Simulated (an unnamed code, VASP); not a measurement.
**BiSb: VASP beside the unnamed code**

Aim: how closely do two programs agree when they are given the same cell, functional and k mesh? The cell is generated by rule, not measured, and may not be a known phase. The cell is taken from a series of runs on this material, whose earlier steps may have relaxed, scaled, displaced or heated it; both programs get it as it stands.

Main program and level: unnamed code; plane waves, with VASP 6.6.1 beside it; PBEsol.

The structure was built from a prototype and need not be the compound's stable phase.

## (1) Starting point

Symmetry: I4/mmm, No. 139, tetragonal system. The conventional cell has a = 4.457 Å, b = 4.457 Å, c = 6.275 Å, α = 90.00°, β = 90.00°, γ = 90.00°. Sb has 6 Bi at 3.14 to 3.15 Å nearest. Nearest to Bi lie 6 Sb at 3.14 to 3.15 Å. Farther neighbours are not listed.

As a file:

```cif
data_structure
_symmetry_space_group_name_H-M 'I4/mmm'
_symmetry_Int_Tables_number 139
_cell_length_a 4.4568
_cell_length_b 4.4568
_cell_length_c 6.2749
_cell_angle_alpha 90.000
_cell_angle_beta 90.000
_cell_angle_gamma 90.000
_cell_volume 124.64
loop_
_atom_site_label
_atom_site_type_symbol
_atom_site_symmetry_multiplicity
_atom_site_Wyckoff_symbol
_atom_site_fract_x
_atom_site_fract_y
_atom_site_fract_z
_atom_site_occupancy
Sb1 Sb 2 b 0.50000 0.50000 0.00000 1
Bi1 Bi 2 a 0.50000 0.50000 0.50000 1
```

## (2) VASP: zone-centre phonons, PBEsol

Second derivatives magnify differences that forces hide, and they need a tight electronic threshold.

Lines of VASP's logs that name or quote its potential files are left out.

The input, INCAR:

```
SYSTEM = BiSb
PREC = Accurate
ENCUT = 500
EDIFF = 1E-08
NELM = 120
ISMEAR = 1
SIGMA = 0.15
LREAL = .FALSE.
ALGO = Normal
GGA = PS
NBANDS = 49
LORBIT = 11
LWAVE = .FALSE.
LCHARG = .FALSE.
ISIF = 2
IBRION = 8
LASPH = .TRUE.
GGA_COMPAT = .FALSE.
KPAR = 2
```

The input, POSCAR:

```
BiSb
1.0
    8.9137059724      0.0000000000      0.0000000000
    0.0000000000      4.4568410883      0.0000000000
    0.0000000000      0.0000000000      6.2748693771
Sb Bi
4 4
Direct
    0.8750210836      0.7500000000      0.7499750518
    0.1249789164      0.2500000000      0.2500249482
    0.3750210836      0.7500000000      0.7500249482
    0.6249789164      0.2500000000      0.2499750518
    0.3749858955      0.7500000000      0.2499795687
    0.1250141045      0.2500000000      0.7499795687
    0.6250141045      0.2500000000      0.7500204313
    0.8749858955      0.7500000000      0.2500204313
```

The input, KPOINTS:

```
Automatic mesh
0
Gamma
4 8 6
0 0 0
```

The projector-augmented-wave data sets are Sb and Bi_d (PBE family, release 64).

On the command line:

```bash
mpirun -np 2 vasp_std
```

Numbers of over 12 decimals in the logs are rounded to 6 here.

The program printed:

```text
[banner, memory and clock lines left out]
running    2 mpi-ranks, on    1 nodes
 distrk:  each k-point on    1 cores,    2 groups
 distr:  one band on    1 cores,    1 groups

 POSCAR found type information on POSCAR SbBi
 POSCAR found :  2 types and       8 ions
|                                                                             |
|               ----> ADVICE to this user running VASP <----                  |
|                                                                             |
|     You enforced a specific xc type in the INCAR file but a different       |
|     [... a line on the potential file left out ...]
|     I HOPE YOU KNOW WHAT YOU ARE DOING!                                     |
|                                                                             |

 LDA part: xc-table for (Slater+PW92), standard interpolation
 POSCAR, INCAR and KPOINTS ok, starting setup
 FFT: planning ... GRIDC
 FFT: planning ... GRID_SOFT
 FFT: planning ... GRID
 WAVECAR not read
 entering main loop
       N       E                     dE             d eps       ncg     rms          rms(c)
DAV:   1     0.858002948183E+03    0.85800E+03   -0.35850E+04  5888   0.163E+03
DAV:   2     0.668447002795E+02   -0.79116E+03   -0.76867E+03  6257   0.450E+02
DAV:   3    -0.302042819175E+02   -0.97049E+02   -0.93469E+02  6987   0.177E+02
DAV:   4    -0.351492250129E+02   -0.49449E+01   -0.48563E+01  6792   0.413E+01
DAV:   5    -0.353923064389E+02   -0.24308E+00   -0.24274E+00  7846   0.891E+00    0.399E+00
DAV:   6    -0.352381192487E+02    0.15419E+00   -0.35741E-01  7090   0.334E+00    0.218E+00
DAV:   7    -0.352380565944E+02    0.62654E-04   -0.81296E-02  7287   0.125E+00    0.112E+00
DAV:   8    -0.352372952363E+02    0.76136E-03   -0.80589E-03  7951   0.456E-01    0.209E-01
DAV:   9    -0.352368811658E+02    0.41407E-03   -0.10283E-03  6872   0.137E-01    0.360E-02
DAV:  10    -0.352368917557E+02   -0.10590E-04   -0.18798E-04  6929   0.110E-01    0.119E-02
DAV:  11    -0.352368907480E+02    0.10076E-05   -0.78317E-06  8266   0.191E-02    0.640E-03
DAV:  12    -0.352368881407E+02    0.26073E-05   -0.25536E-06  6981   0.124E-02    0.979E-04
DAV:  13    -0.352368879151E+02    0.22559E-06   -0.17268E-07  7036   0.346E-03    0.505E-04
DAV:  14    -0.352368881081E+02   -0.19300E-06   -0.13067E-08  4076   0.107E-03    0.770E-05
DAV:  15    -0.352368881267E+02   -0.18625E-07   -0.29995E-09  3845   0.396E-04    0.320E-05
DAV:  16    -0.352368881174E+02    0.93751E-08   -0.11135E-09  3759   0.259E-04
   1 F= -.35236888E+02 E0= -.35236818E+02  d E =-.209760E-03
 Linear response reoptimize wavefunctions to high precision
DAV:   1    -0.352368881222E+02   -0.48076E-08   -0.50065E-10  3742   0.207E-04
DAV:   2    -0.352368881222E+02   -0.41837E-10   -0.22034E-10  3707   0.106E-04
 Linear response DOF=           6
 Linear response progress:
  Degree of freedom:   1/  6
       N       E                     dE             d eps       ncg     rms          rms(c)
RMM:   1    -0.346571525327E-01   -0.34657E-01    0.27635E-02 12685   0.702E-01
RMM:   2    -0.329679546141E-01    0.16892E-02   -0.37656E-03 10715   0.258E-01    0.448E-02
RMM:   3    -0.329935352659E-01   -0.25581E-04   -0.38747E-04 11597   0.103E-01    0.256E-02
RMM:   4    -0.330503756863E-01   -0.56840E-04   -0.85044E-05 12746   0.372E-02    0.736E-03
RMM:   5    -0.330719113119E-01   -0.21536E-04   -0.16271E-05 13630   0.137E-02    0.303E-03
RMM:   6    -0.330721797759E-01   -0.26846E-06   -0.50214E-06 11512   0.409E-03    0.726E-04
RMM:   7    -0.330722679391E-01   -0.88163E-07   -0.71933E-07 12848   0.145E-03    0.192E-04
RMM:   8    -0.330722356856E-01    0.32254E-07   -0.56887E-07 13636   0.516E-04    0.722E-05
RMM:   9    -0.330722282731E-01    0.74125E-08   -0.27176E-07 14128   0.208E-04    0.333E-05
RMM:  10    -0.330722319054E-01   -0.36323E-08   -0.33305E-07 12436   0.868E-05    0.880E-06
RMM:  11    -0.330722382185E-01   -0.63132E-08   -0.28966E-07 14105   0.535E-05    0.270E-06
RMM:  12    -0.330722369446E-01    0.12739E-08   -0.31898E-07 12830   0.443E-05    0.814E-07
RMM:  13    -0.330722366683E-01    0.27636E-09   -0.29486E-07 13766   0.381E-05    0.298E-07
RMM:  14    -0.330722371445E-01   -0.47627E-09   -0.34608E-07 10522   0.360E-05    0.121E-07
RMM:  15    -0.330722365120E-01    0.63254E-09   -0.30900E-07  9863   0.354E-05    0.125E-07
RMM:  16    -0.330722362036E-01    0.30844E-09   -0.35530E-07  9891   0.352E-05    0.659E-08
 first order change of Fermi-energy   0.12096E-03
 force on displaced ion       1 direction 1 :  -2.585   0.000   0.000
 Linear response progress:
  Degree of freedom:   2/  6
       N       E                     dE             d eps       ncg     rms          rms(c)
RMM:   1    -0.281188884483E-01   -0.28119E-01    0.20493E-02 15892   0.669E-01
RMM:   2    -0.266905660238E-01    0.14283E-02   -0.32367E-03 15349   0.193E-01    0.440E-02
RMM:   3    -0.267761802192E-01   -0.85614E-04   -0.31545E-04 18521   0.683E-02    0.251E-02
RMM:   4    -0.268692445255E-01   -0.93064E-04   -0.47042E-05 18101   0.281E-02    0.547E-03
RMM:   5    -0.268884859914E-01   -0.19241E-04   -0.59207E-06 19820   0.100E-02    0.226E-03
RMM:   6    -0.268847829442E-01    0.37030E-05   -0.36429E-07 18786   0.220E-03    0.709E-04
RMM:   7    -0.268839582383E-01    0.82471E-06   -0.13076E-07 19269   0.701E-04    0.133E-04
[...]
Linear response progress:
  Degree of freedom:   3/  6
       N       E                     dE             d eps       ncg     rms          rms(c)
RMM:   1    -0.325143849629E-01   -0.32514E-01    0.23538E-02 10549   0.665E-01
RMM:   2    -0.311515658944E-01    0.13628E-02   -0.33905E-03 11152   0.175E-01    0.522E-02
RMM:   3    -0.312486726477E-01   -0.97107E-04   -0.29918E-04 12742   0.652E-02    0.307E-02
RMM:   4    -0.313913984290E-01   -0.14273E-03   -0.59050E-05 12571   0.310E-02    0.608E-03
RMM:   5    -0.314153359029E-01   -0.23937E-04   -0.68070E-06 13474   0.103E-02    0.271E-03
RMM:   6    -0.314127721553E-01    0.25637E-05   -0.69434E-07 12927   0.228E-03    0.741E-04
RMM:   7    -0.314114767664E-01    0.12954E-05   -0.67042E-08 13324   0.719E-04    0.922E-05
RMM:   8    -0.314117498792E-01   -0.27311E-06    0.15666E-07 13020   0.300E-04    0.430E-05
RMM:   9    -0.314116703807E-01    0.79498E-07    0.67512E-08 13762   0.127E-04    0.126E-05
RMM:  10    -0.314116801275E-01   -0.97468E-08   -0.50705E-09 13926   0.623E-05    0.422E-06
 first order change of Fermi-energy  -0.66109E-03
 force on displaced ion       1 direction 3 :  -0.000   0.000  -0.228
 Linear response progress:
  Degree of freedom:   4/  6
       N       E                     dE             d eps       ncg     rms          rms(c)
RMM:   1    -0.345123170256E+00   -0.34512E+00    0.20966E-01  9278   0.598E+00
RMM:   2    -0.352596009838E+00   -0.74728E-02   -0.20419E-02 11164   0.697E-01    0.474E-02
RMM:   3    -0.352615508865E+00   -0.19499E-04   -0.17823E-03 13057   0.208E-01    0.284E-02
RMM:   4    -0.352516173730E+00    0.99335E-04   -0.11960E-04 13014   0.590E-02    0.116E-02
RMM:   5    -0.352498915852E+00    0.17258E-04   -0.20275E-05 12968   0.212E-02    0.258E-03
RMM:   6    -0.352512003829E+00   -0.13088E-04   -0.67834E-06 13021   0.790E-03    0.870E-04
RMM:   7    -0.352520955510E+00   -0.89517E-05   -0.37192E-06 12713   0.353E-03    0.309E-04
RMM:   8    -0.352519929142E+00    0.10264E-05   -0.11728E-06 12478   0.161E-03    0.211E-04
RMM:   9    -0.352518391853E+00    0.15373E-05   -0.63004E-07 13161   0.645E-04    0.415E-05
RMM:  10    -0.352518470771E+00   -0.78918E-07   -0.41029E-07 12907   0.328E-04    0.271E-05
RMM:  11    -0.352518512396E+00   -0.41625E-07   -0.23258E-07 13229   0.211E-04    0.535E-06
RMM:  12    -0.352518553478E+00   -0.41082E-07   -0.13386E-07 13421   0.159E-04    0.339E-06
RMM:  13    -0.352518574266E+00   -0.20788E-07   -0.15809E-08 13514   0.131E-04    0.246E-06
RMM:  14    -0.352518573595E+00    0.67163E-09    0.55584E-10 13255   0.117E-04    0.848E-07
 first order change of Fermi-energy  -0.14542E-03
 force on displaced ion       5 direction 1 :  -2.383   0.000  -0.000
 Linear response progress:
  Degree of freedom:   5/  6
       N       E                     dE             d eps       ncg     rms          rms(c)
RMM:   1    -0.330328227572E+00   -0.33033E+00    0.20201E-01 13200   0.599E+00
RMM:   2    -0.337907142788E+00   -0.75789E-02   -0.20257E-02 15874   0.695E-01    0.427E-02
RMM:   3    -0.337947806468E+00   -0.40664E-04   -0.17550E-03 18888   0.206E-01    0.250E-02
RMM:   4    -0.337811130195E+00    0.13668E-03   -0.11862E-04 18507   0.583E-02    0.474E-03
RMM:   5    -0.337824248134E+00   -0.13118E-04   -0.22798E-05 18417   0.203E-02    0.194E-03
RMM:   6    -0.337836493860E+00   -0.12246E-04   -0.56083E-06 18091   0.765E-03    0.736E-04
RMM:   7    -0.337841139637E+00   -0.46458E-05   -0.24926E-06 18497   0.335E-03    0.276E-04
RMM:   8    -0.337837665186E+00    0.34745E-05   -0.18528E-08 17669   0.144E-03    0.610E-05
RMM:   9    -0.337837525631E+00    0.13956E-06   -0.26143E-07 19054   0.624E-04    0.303E-05
RMM:  10    -0.337837326166E+00    0.19946E-06    0.16672E-08 18376   0.319E-04    0.156E-05
RMM:  11    -0.337836954892E+00    0.37127E-06    0.77715E-08 18567   0.207E-04    0.944E-06
RMM:  12    -0.337837068531E+00   -0.11364E-06    0.48385E-08 18452   0.157E-04    0.521E-06
RMM:  13    -0.337837023332E+00    0.45200E-07    0.12947E-07 18748   0.127E-04    0.349E-06
RMM:  14    -0.337836944935E+00    0.78397E-07    0.12015E-07 19026   0.113E-04    0.159E-06
RMM:  15    -0.337836966523E+00   -0.21589E-07    0.16859E-07 19143   0.105E-04    0.495E-07
RMM:  16    -0.337836960545E+00    0.59780E-08    0.14964E-07 18923   0.101E-04    0.348E-07
RMM:  17    -0.337836956810E+00    0.37348E-08    0.18498E-07 18705   0.988E-05    0.251E-07
RMM:  18    -0.337836954222E+00    0.25887E-08    0.14809E-07 18917   0.975E-05    0.686E-08
 first order change of Fermi-energy  -0.17488E-05
 force on displaced ion       5 direction 2 :  -0.000  -1.267   0.000
 Linear response progress:
  Degree of freedom:   6/  6
       N       E                     dE             d eps       ncg     rms          rms(c)
RMM:   1    -0.341033469927E+00   -0.34103E+00    0.18862E-01  9324   0.589E+00
RMM:   2    -0.347874705222E+00   -0.68412E-02   -0.20180E-02 10987   0.687E-01    0.504E-02
RMM:   3    -0.347883673047E+00   -0.89678E-05   -0.17118E-03 12939   0.200E-01    0.297E-02
RMM:   4    -0.347713628527E+00    0.17004E-03   -0.12130E-04 12607   0.593E-02    0.444E-03
RMM:   5    -0.347729395985E+00   -0.15767E-04   -0.25571E-05 12719   0.207E-02    0.204E-03
RMM:   6    -0.347739709922E+00   -0.10314E-04   -0.46258E-06 12570   0.823E-03    0.794E-04
RMM:   7    -0.347740919790E+00   -0.12099E-05   -0.87257E-07 12706   0.357E-03    0.281E-04
RMM:   8    -0.347737011621E+00    0.39082E-05   -0.14038E-06 12069   0.162E-03    0.766E-05
RMM:   9    -0.347736479502E+00    0.53212E-06   -0.60803E-07 13211   0.710E-04    0.281E-05
RMM:  10    -0.347736237714E+00    0.24179E-06    0.13663E-07 12961   0.374E-04    0.177E-05
RMM:  11    -0.347735867755E+00    0.36996E-06   -0.29121E-07 12882   0.232E-04    0.994E-06
RMM:  12    -0.347735880720E+00   -0.12965E-07    0.99755E-08 13280   0.166E-04    0.386E-06
RMM:  13    -0.347735801607E+00    0.79113E-07    0.49121E-09 12799   0.131E-04    0.203E-06
RMM:  14    -0.347735788648E+00    0.12959E-07    0.81429E-08 13512   0.112E-04    0.103E-06
RMM:  15    -0.347735809324E+00   -0.20675E-07    0.15278E-08 13225   0.103E-04    0.694E-07
RMM:  16    -0.347735793876E+00    0.15448E-07    0.29140E-08 13339   0.983E-05    0.287E-07
RMM:  17    -0.347735797594E+00   -0.37177E-08   -0.27382E-08 12821   0.957E-05    0.238E-07
 first order change of Fermi-energy  -0.16540E-03
 force on displaced ion       5 direction 3 :   0.001   0.000  -0.243
 Linear response finished
```

[end of part 1 of 2]

[Lines on the potential files, build, host, timing and source positions are cut from VASP's logs without a mark.]

[Logs are printed without paths, hosts, clocks, repeated set-up lines and the standing remarks that a program may print on its own settings, such as how far it seeks lower states.]

[Hosts, paths, dates, database ids (printed as entryN), source tags and the programs' standing remarks are cut or masked in the printed files.]

[VASP runs that did not converge can be left out without a line of their own.]
